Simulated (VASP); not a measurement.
# KTa10 in VASP: relaxation of the atoms with PBEsol

Aim: the relaxation of the atoms of KTa10 with PBEsol.

All numbers are computed with VASP 6.6.1; they aren't measurements. Logs are shortened: lines on timing, memory, paths and dates and some standing lists are left out, and cuts for length are marked.

## (1) The cell of the first run

The cell holds a slab with vacuum, 22 atoms: a = 6.620 Å, b = 6.620 Å, c = 27.464 Å, α = 90.00°, β = 90.00°, γ = 90.00°.

## (2) Relaxation of the atoms, PBEsol

Contents of INCAR:

```
  PREC = Accurate
  ENCUT = 520
  EDIFF = 1E-7
  ISMEAR = -1
  SIGMA = 0.1
  LREAL = Auto
  LASPH = T
  NELM = 80
  ALGO = Normal
  ISIF = 2
  LWAVE = F
  LCHARG = F
  LDIPOL = T
  IDIPOL = 3
  DIPOL = 0.5 0.5 0.466
  GGA = PS
  IBRION = 2
  NSW = 80
  EDIFFG = -0.02
  KPAR = 8
```

Contents of KPOINTS:

```
regular mesh
0
Gamma
  5 5 1
```

Contents of POSCAR:

```
KTa10
1.0
    6.6200000000      0.0000000000      0.0000000000
    0.0000000000      6.6200000000      0.0000000000
    0.0000000000      0.0000000000     27.4639587171
Ta K
20 2
Selective dynamics
Direct
    0.0000000000      0.0000000000      0.3277022112  F F F
    0.2500000000      0.2500000000      0.3879630067  F F F
    0.0000000000      0.0000000000      0.4469420588  T T T
    0.2500000000      0.2500000000      0.5072643362  T T T
    0.0000000000      0.0000000000      0.5579584623  T T T
    0.0000000000      0.5000000000      0.3277022112  F F F
    0.2500000000      0.7500000000      0.3879630067  F F F
    0.0000000000      0.5000000000      0.4469420588  T T T
    0.2500000000      0.7500000000      0.5072643362  T T T
    0.0000000000      0.5000000000      0.5579584623  T T T
    0.5000000000      0.0000000000      0.3277022112  F F F
    0.7500000000      0.2500000000      0.3879630067  F F F
    0.5000000000      0.0000000000      0.4469420588  T T T
    0.7500000000      0.2500000000      0.5072643362  T T T
    0.5000000000      0.0000000000      0.5579584623  T T T
    0.5000000000      0.5000000000      0.3277022112  F F F
    0.7500000000      0.7500000000      0.3879630067  F F F
    0.5000000000      0.5000000000      0.4469420588  T T T
    0.7500000000      0.7500000000      0.5072643362  T T T
    0.5000000000      0.5000000000      0.5579584623  T T T
    0.2500000000      0.2500000000      0.6722977888  T T T
    0.7500000000      0.7500000000      0.6722977888  T T T
```

Potentials or basis: VASP PAW PBE potentials, release 64 (Ta_pv, K_sv).

Launch:

```bash
$ cat potpaw_PBE.64/Ta_pv/POTCAR potpaw_PBE.64/K_sv/POTCAR > POTCAR
$ mpirun -np 8 vasp_std > vasp.out
```

OUTCAR:

```text
PREC = Accurate
   ENCUT = 520
   EDIFF = 1E-7
   ISMEAR = -1
   LREAL = Auto
   LASPH = T
   NELM = 80
   ISIF = 2
   GGA = PS
   IBRION = 2
   NSW = 80
   EDIFFG = -0.02

 ion  position               nearest neighbor table
   1  0.000  0.000  0.328-   2 2.87   7 2.87  12 2.87  17 2.87   3 3.27   6 3.31  11 3.31   6 3.31
                            11 3.31
   2  0.250  0.250  0.388-   3 2.85   8 2.85  13 2.85  18 2.85  11 2.87   6 2.87  16 2.87   1 2.87
                             4 3.28  12 3.31   7 3.31   7 3.31  12 3.31
   3  0.000  0.000  0.447-   2 2.85   7 2.85  12 2.85  17 2.85   4 2.87  14 2.87   9 2.87  19 2.87
                             5 3.05   1 3.27  13 3.31   8 3.31   8 3.31  13 3.31
   4  0.250  0.250  0.507-   5 2.72  10 2.72  15 2.72  20 2.72  13 2.87   8 2.87  18 2.87   3 2.87
                             2 3.28  14 3.31   9 3.31   9 3.31  14 3.31
   5  0.000  0.000  0.558-   4 2.72   9 2.72  14 2.72  19 2.72   3 3.05  15 3.31  10 3.31  10 3.31
                            15 3.31
   6  0.000  0.500  0.328-   2 2.87   7 2.87  12 2.87  17 2.87   8 3.27  16 3.31   1 3.31   1 3.31
                            16 3.31
   7  0.250  0.750  0.388-   3 2.85   8 2.85  13 2.85  18 2.85  11 2.87   6 2.87  16 2.87   1 2.87
                             9 3.28  17 3.31   2 3.31   2 3.31  17 3.31
   8  0.000  0.500  0.447-   2 2.85   7 2.85  12 2.85  17 2.85   4 2.87  14 2.87   9 2.87  19 2.87
                            10 3.05   6 3.27  18 3.31   3 3.31   3 3.31  18 3.31
   9  0.250  0.750  0.507-   5 2.72  10 2.72  15 2.72  20 2.72  13 2.87   8 2.87  18 2.87   3 2.87
[... 8 lines left out ...]
                            15 3.05  11 3.27  18 3.31   3 3.31  18 3.31   3 3.31
  14  0.750  0.250  0.507-   5 2.72  10 2.72  15 2.72  20 2.72  13 2.87   8 2.87  18 2.87   3 2.87
                            12 3.28  19 3.31   4 3.31  19 3.31   4 3.31
  15  0.500  0.000  0.558-   4 2.72   9 2.72  14 2.72  19 2.72  13 3.05   5 3.31  20 3.31  20 3.31
                             5 3.31
  16  0.500  0.500  0.328-   2 2.87   7 2.87  12 2.87  17 2.87  18 3.27  11 3.31   6 3.31  11 3.31
                             6 3.31
  17  0.750  0.750  0.388-   3 2.85   8 2.85  13 2.85  18 2.85  11 2.87   6 2.87  16 2.87   1 2.87
                            19 3.28   7 3.31  12 3.31  12 3.31   7 3.31
  18  0.500  0.500  0.447-   2 2.85   7 2.85  12 2.85  17 2.85   4 2.87  14 2.87   9 2.87  19 2.87
                            20 3.05  16 3.27  13 3.31   8 3.31  13 3.31   8 3.31
  19  0.750  0.750  0.507-   5 2.72  10 2.72  15 2.72  20 2.72  13 2.87   8 2.87  18 2.87   3 2.87
                            17 3.28   9 3.31  14 3.31  14 3.31   9 3.31
  20  0.500  0.500  0.558-   4 2.72   9 2.72  14 2.72  19 2.72  18 3.05  10 3.31  15 3.31  15 3.31
                            10 3.31
  21  0.250  0.250  0.672-
  22  0.750  0.750  0.672-

  LATTYP: Found a simple tetragonal cell.
 ALAT       =     6.6200000000
 C/A-ratio  =     4.1486342473

  Lattice vectors:

 A1 = (   6.6200000000,   0.0000000000,   0.0000000000)
 A2 = (   0.0000000000,   6.6200000000,   0.0000000000)
 A3 = (   0.0000000000,   0.0000000000,  27.4639587171)

Analysis of symmetry for initial positions (statically):
=====================================================================
 Subroutine PRICEL returns following result:

  LATTYP: Found a simple tetragonal cell.
 ALAT       =     4.6810468915
 C/A-ratio  =     5.8670548179
[... 12 lines left out ...]
 Subroutine GETGRP returns: Found  8 space group operations
 (whereof  4 operations were pure point group operations)
 out of a pool of 16 trial point group operations.

The static configuration has the point symmetry C_2v.
 The point group associated with its full space group is C_4v.

Analysis of symmetry for dynamics (positions and initial velocities):
=====================================================================
 Subroutine PRICEL returns following result:

  LATTYP: Found a simple tetragonal cell.
 ALAT       =     4.6810468915
 C/A-ratio  =     5.8670548179
[... 12 lines left out ...]
 Subroutine GETGRP returns: Found  8 space group operations
 (whereof  4 operations were pure point group operations)
 out of a pool of 16 trial point group operations.

The dynamic configuration has the point symmetry C_2v.
 The point group associated with its full space group is C_4v.

Analysis of constrained symmetry for selective dynamics:
=====================================================================
 Subroutine PRICEL returns following result:

  LATTYP: Found a simple tetragonal cell.
 ALAT       =     4.6810468915
 C/A-ratio  =     5.8670548179
[... 12 lines left out ...]
 Subroutine GETGRP returns: Found  8 space group operations
 (whereof  4 operations were pure point group operations)
 out of a pool of 16 trial point group operations.

The constrained configuration has the point symmetry C_2v.
 The point group associated with its full space group is C_4v.

[... 84 lines left out ...]
   ions per type =              20   2
   NGX,Y,Z   is equivalent  to a cutoff of  12.56, 12.56, 12.71 a.u.
   NGXF,Y,Z  is equivalent  to a cutoff of  25.11, 25.11, 25.42 a.u.
 SYSTEM =  unknown system
   PREC   = accura    normal or accurate (medium, high low for compatibility)
   ISTART =      0    job   : 0-new  1-cont  2-samecut
   ICHARG =      2    charge: 1-file 2-atom 10-const
   ISPIN  =      1    spin polarized calculation?
   LNONCOLLINEAR =      F non collinear calculations
   LSORBIT =      F    spin-orbit coupling
   LASPH  =      T    aspherical Exc in radial PAW
   ENCUT  =  520.0 eV  38.22 Ry    6.18 a.u.  12.31 12.31 51.06*2*pi/ulx,y,z
   NELM   =     80;   NELMIN=  2; NELMDL= -5     # of ELM steps
   EDIFF  = 0.1E-06   stopping-criterion for ELM
   LREAL  =      T    real-space projection
   EDIFFG = -.2E-01   stopping-criterion for IOM
   NSW    =     80    number of steps for IOM
   IBRION =      2    ionic relax: 0-MD 1-quasi-New 2-CG
   NFREE  =      1    steps in history (QN), initial steepest desc. (CG)
   ISIF   =      2    stress and relaxation
   ISYM   =      2    0-nonsym 1-usesym 2-fastsym
   POTIM  = 0.5000    time-step for ionic-motion
   TEBEG  =    0.0;   TEEND  =   0.0 temperature during run
   PSTRESS=    0.0 pullay stress
   NELECT =     238.0000    total number of electrons
   NUPDOWN=      -1.0000    fix difference up-down
   EMIN   =  10.00;   EMAX   =-10.00  energy-range for DOS
   EFERMI =   0.00;   METHOD = LEGACY
   ISMEAR =    -1;   SIGMA  =   0.10  broadening in eV -4-tet -1-fermi 0-gaus
   EFERMI_NEDOS =   21; number of points for ismear=-14 and -15
   IALGO  =     38    algorithm
   IMIX   =      4    mixing-type and parameters
     AMIX     =   0.40;   BMIX     =  1.00
     AMIX_MAG =   1.60;   BMIX_MAG =  1.00
  volume/ion in A,a.u.               =      54.71       369.19
  Fermi-wavevector in a.u.,A,eV,Ry     =   0.953764  1.802352 12.376746  0.909665
  Thomas-Fermi vector in A             =   2.082449
   LORBIT       =      0    0 simple, 1 ext, 2 COOP (PROOUT), +10 PAW based schemes
   GGA     = PS    functional components
   LHFCALC =     F    Hartree Fock is set to
   AEXX    =    0.0000 exact exchange contribution
   IVDW    =     0    specifies the selected vdW correction
   LEPSILON=     F    determine dielectric tensor
   LRPA    =     F    only Hartree local field effects (RPA)
 conjugate gradient relaxation of ions
 non-spin polarized calculation
  energy-cutoff  :      520.00
  volume of cell :     1203.59
 maximum number of plane-waves:     32421
 NGX is ok and might be reduce to    50
   NGX = 25   NGY = 25   NGZ =103

 dipolmoment           0.000000      0.000000      0.795325 electrons x Angstroem

--------------------------------------- Ionic step        1  -------------------------------------------

 number of electron     237.9999952 magnetization

 Free energy of the ion-electron system (eV)
  ---------------------------------------------------
  ext. energy  EPLUGINS =         0.00000000
  ---------------------------------------------------
  free energy    TOTEN  =      -238.77504362 eV

  energy without entropy =     -238.08791071  energy(sigma->0) =     -238.43147716

------------------------ aborting loop because EDIFF is reached ----------------------------------------

  FORCE on cell =-STRESS in cart. coord.  units (eV):
  Direction    XX          YY          ZZ          XY          YZ          ZX
  --------------------------------------------------------------------------------------
  -------------------------------------------------------------------------------------
  Total      -20.5231221    -20.5231221    -12.1870908      0.0000000      0.0000000      0.0000000
  in kB      -27.3196351    -27.3196351    -16.2230129      0.0000000      0.0000000      0.0000000
  external PRESSURE =     -23.6207610 kB  Pullay stress =       0.0000000 kB
[... 149 lines left out ...]
  FREE ENERGIE OF THE ION-ELECTRON SYSTEM (eV)
  ---------------------------------------------------
  free  energy   TOTEN  =      -238.7848830988 eV

  energy  without entropy=     -238.0864277035  energy(sigma->0) =     -238.43565540

[... ionic steps 4 to 16 ...]

--------------------------------------- Ionic step       17  -------------------------------------------

 number of electron     237.9999950 magnetization

------------------------ aborting loop because EDIFF is reached ----------------------------------------
[... 107 lines left out ...]
--------------------------------------- Ionic step       19  -------------------------------------------

 number of electron     237.9999950 magnetization

 dipolmoment           0.000000      0.000000     -0.515612 electrons x Angstroem

 Free energy of the ion-electron system (eV)
  ---------------------------------------------------
  ext. energy  EPLUGINS =         0.00000000
  ---------------------------------------------------
  free energy    TOTEN  =      -238.80898474 eV

  energy without entropy =     -238.12202643  energy(sigma->0) =     -238.46550559

 E-fermi :  -0.0774     XC(G=0):  -5.2716

 val. band max:       -0.1076373165   @ k =   0.4000   0.4000   0.0000
 cond. band min:      -0.0218057019   @ k =   0.4000   0.0000   0.0000
 fundamental gap:      0.0858316145
 Fermi energy:        -0.0774246095

 k-point     1 :       0.0000    0.0000    0.0000
  band No.  band energies     occupation
      1     -34.8939      2.00000
      2     -34.8935      2.00000
      3     -34.8897      2.00000
      4     -34.8897      2.00000
      5     -34.8853      2.00000
      6     -34.8853      2.00000
[... 793 lines left out ...]
    130       0.3919      0.01815
    131       0.4022      0.01638
 [bands above 131 left out]

------------------------ aborting loop because EDIFF is reached ----------------------------------------

 vacuum level on the upper side and lower side of the slab       (xc-potential included)        -1.239         0.907

  FORCE on cell =-STRESS in cart. coord.  units (eV):
  Direction    XX          YY          ZZ          XY          YZ          ZX
  --------------------------------------------------------------------------------------
  -------------------------------------------------------------------------------------
  Total      -20.5343297    -20.5343297    -11.9318328     -0.0000000      0.0000000      0.0000000
  in kB      -27.3345542    -27.3345542    -15.8832227     -0.0000000      0.0000000      0.0000000
  external PRESSURE =     -23.5174437 kB  Pullay stress =       0.0000000 kB
[... 37 lines left out ...]
  FREE ENERGIE OF THE ION-ELECTRON SYSTEM (eV)
  ---------------------------------------------------
  free  energy   TOTEN  =      -238.8089847430 eV

  energy  without entropy=     -238.1220264336  energy(sigma->0) =     -238.46550559

 reached required accuracy - stopping structural energy minimisation

 vacuum level on the upper side and lower side of the slab         1.635         3.822
```

Wall time 67 min (8 MPI ranks of Intel Xeon 6975P-C (Granite Rapids), shared host); peak memory 1.6 GiB.

What came out:

| Property | Result |
| --- | --- |
| Free energy | -238.8090 eV |
| Energy gained by relaxing | 1.5 meV/atom |
| Ionic steps | 19 |
| Band gap on the k mesh | zero (bands 119 and 120 overlap by 0.65 eV) |

The path:
```tsv
step	energy change (eV)	largest force on free atoms (eV/Å)	pressure (GPa)
1	0.0000	0.1647	-2.36
2	-0.0072	0.1632	-2.42
3	-0.0098	0.1404	-2.51
4	-0.0100	0.1418	-2.49
5	-0.0148	0.1254	-2.50
6	-0.0198	0.1425	-2.53
7	-0.0239	0.1109	-2.53
8	-0.0284	0.0478	-2.53
9	-0.0284	0.0552	-2.53
10	-0.0294	0.0447	-2.52
11	-0.0311	0.0959	-2.48
12	-0.0289	0.2370	-2.39
13	-0.0313	0.1354	-2.45
14	-0.0322	0.1073	-2.44
15	-0.0332	0.0457	-2.41
16	-0.0333	0.0431	-2.40
17	-0.0337	0.0222	-2.38
18	-0.0338	0.0300	-2.36
19	-0.0339	0.0193	-2.35
```

Final structure:
```yaml
crystal:
  lattice:
    - [6.62000, 0.00000, 0.00000]
    - [0.00000, 6.62000, 0.00000]
    - [0.00000, 0.00000, 27.46396]
  atoms:
    - { symbol: Ta, position: [0.00000, 0.00000, 0.32770] }
    - { symbol: Ta, position: [0.25000, 0.25000, 0.38796] }
    - { symbol: Ta, position: [0.00000, 0.00000, 0.44687] }
    - { symbol: Ta, position: [0.25000, 0.25000, 0.50773] }
    - { symbol: Ta, position: [0.00000, 0.00000, 0.55828] }
    - { symbol: Ta, position: [0.00000, 0.50000, 0.32770] }
    - { symbol: Ta, position: [0.25000, 0.75000, 0.38796] }
    - { symbol: Ta, position: [0.00000, 0.50000, 0.44687] }
    - { symbol: Ta, position: [0.25000, 0.75000, 0.50709] }
    - { symbol: Ta, position: [0.00000, 0.50000, 0.55828] }
    - { symbol: Ta, position: [0.50000, 0.00000, 0.32770] }
    - { symbol: Ta, position: [0.75000, 0.25000, 0.38796] }
    - { symbol: Ta, position: [0.50000, 0.00000, 0.44687] }
    - { symbol: Ta, position: [0.75000, 0.25000, 0.50709] }
    - { symbol: Ta, position: [0.50000, 0.00000, 0.55828] }
    - { symbol: Ta, position: [0.50000, 0.50000, 0.32770] }
    - { symbol: Ta, position: [0.75000, 0.75000, 0.38796] }
    - { symbol: Ta, position: [0.50000, 0.50000, 0.44687] }
    - { symbol: Ta, position: [0.75000, 0.75000, 0.50773] }
    - { symbol: Ta, position: [0.50000, 0.50000, 0.55828] }
    - { symbol: K, position: [0.25000, 0.25000, 0.66574] }
    - { symbol: K, position: [0.75000, 0.75000, 0.66574] }
```

Caveat: the PAW data sets were made with another functional, which shifts forces and pressure a little; spin-orbit coupling is left out, which moves the levels of the heavy elements.

The gap in the log of VASP goes by the Fermi energy; the results here count the filled bands.